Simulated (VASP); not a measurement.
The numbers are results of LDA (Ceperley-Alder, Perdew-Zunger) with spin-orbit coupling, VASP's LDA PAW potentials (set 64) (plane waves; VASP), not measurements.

VASP input:

KPOINTS:
```
Automatic mesh
0
Gamma
12 12 10
0 0 0
```

**KPOINTS_OPT**
```
k-points along high-symmetry lines
5
Line-mode
Reciprocal
  0.000000   0.000000   0.000000 ! GAMMA
  0.500000   0.000000   0.000000 ! M

  0.500000   0.000000   0.000000 ! M
  0.333333   0.333333   0.000000 ! K

  0.333333   0.333333   0.000000 ! K
  0.000000   0.000000   0.000000 ! GAMMA

  0.000000   0.000000   0.000000 ! GAMMA
  0.000000   0.000000   0.500000 ! A

  0.000000   0.000000   0.500000 ! A
  0.500000   0.000000   0.500000 ! L

  0.500000   0.000000   0.500000 ! L
  0.333333   0.333333   0.500000 ! H

  0.333333   0.333333   0.500000 ! H
  0.000000   0.000000   0.500000 ! A

  0.500000   0.000000   0.500000 ! L
  0.500000   0.000000   0.000000 ! M

  0.333333   0.333333   0.500000 ! H
  0.333333   0.333333   0.000000 ! K
```

### POSCAR
```
MoP
1
    3.1919905217     0.0000000000     0.0000000000
   -1.5959952608     2.7643445585     0.0000000000
    0.0000000000     0.0000000000     3.1580193489
Mo P
1 1
Direct
  0.0000000000   0.0000000000   0.0000000000
  0.3333330000   0.6666670000   0.5000000000
```

### INCAR
```
SYSTEM = MoP
PREC = Accurate
ENCUT = 400
EDIFF = 1E-6
NELM = 100
ALGO = Normal
LREAL = .FALSE.
LASPH = .TRUE.
ISMEAR = 0
SIGMA = 0.05
LMAXMIX = 4
LWAVE = .FALSE.
LCHARG = .FALSE.
LSORBIT = .TRUE.
MAGMOM = 0 0 0 0 0 0
GGA_COMPAT = .FALSE.
```

POTCAR, in this order: Mo_sv P (LDA.64 set). Program: vasp_ncl.

The resulting files:

OSZICAR:
```
       N       E                     dE             d eps       ncg     rms          rms(c)
DAV:   1     0.144178315684E+03    0.14418E+03   -0.92095E+03  9872   0.119E+03
DAV:   2    -0.155185692556E+02   -0.15970E+03   -0.15639E+03 10834   0.383E+02
DAV:   3    -0.207652963078E+02   -0.52467E+01   -0.51406E+01 11900   0.642E+01
DAV:   4    -0.208295383629E+02   -0.64242E-01   -0.64007E-01 11204   0.677E+00
DAV:   5    -0.208301048516E+02   -0.56649E-03   -0.56627E-03 11290   0.664E-01    0.240E+01
DAV:   6    -0.198802418782E+02    0.94986E+00   -0.45575E+00 11156   0.206E+01    0.516E+00
DAV:   7    -0.198365376072E+02    0.43704E-01   -0.23699E-01 10274   0.503E+00    0.460E+00
DAV:   8    -0.198203890532E+02    0.16149E-01   -0.42165E-02 10676   0.159E+00    0.885E-01
DAV:   9    -0.198199685675E+02    0.42049E-03   -0.10525E-03 11058   0.244E-01    0.309E-01
DAV:  10    -0.198198785298E+02    0.90038E-04   -0.16868E-04 10582   0.995E-02    0.144E-01
DAV:  11    -0.198198613325E+02    0.17197E-04   -0.86498E-05 10834   0.990E-02    0.368E-02
DAV:  12    -0.198198606427E+02    0.68983E-06   -0.34415E-06 10466   0.181E-02
   1 F= -.19819861E+02 E0= -.19819298E+02  d E =-.112493E-02  mag=     0.0000    -0.0000    -0.0000
       N       E                     dE             ncg
```

File OUTCAR:
```
------------------------ aborting loop because EDIFF is reached ----------------------------------------
  FORCE on cell =-STRESS in cart. coord.  units (eV):
  Direction    XX          YY          ZZ          XY          YZ          ZX
  --------------------------------------------------------------------------------------
  Total       -0.0099478     -0.0099478     -0.0166622     -0.0000000     -0.0000000      0.0000000
  in kB       -0.5719625     -0.5719624     -0.9580210     -0.0000000     -0.0000000      0.0000000
  external PRESSURE =      -0.7006486 kB  Pullay stress =       0.0000000 kB
  volume of cell :       27.87
      direct lattice vectors                 reciprocal lattice vectors
     3.191990522  0.000000000  0.000000000     0.313284138  0.180874703  0.000000000
    -1.595995261  2.764344558  0.000000000     0.000000000  0.361749405  0.000000000
     0.000000000  0.000000000  3.158019349     0.000000000  0.000000000  0.316654171
  FREE ENERGIE OF THE ION-ELECTRON SYSTEM (eV)
  ---------------------------------------------------
  free  energy   TOTEN  =       -19.8198606427 eV

  energy  without entropy=      -19.8187357102  energy(sigma->0) =      -19.81929818

 Ion:    1  E_soc:     -0.2033605

 Ion:    2  E_soc:     -0.0013986
```
(Selected blocks of OUTCAR.)

The structure comes from a computed database's MoP entry (P-6m2); how it stands against other phases isn't given here. It was relaxed first.
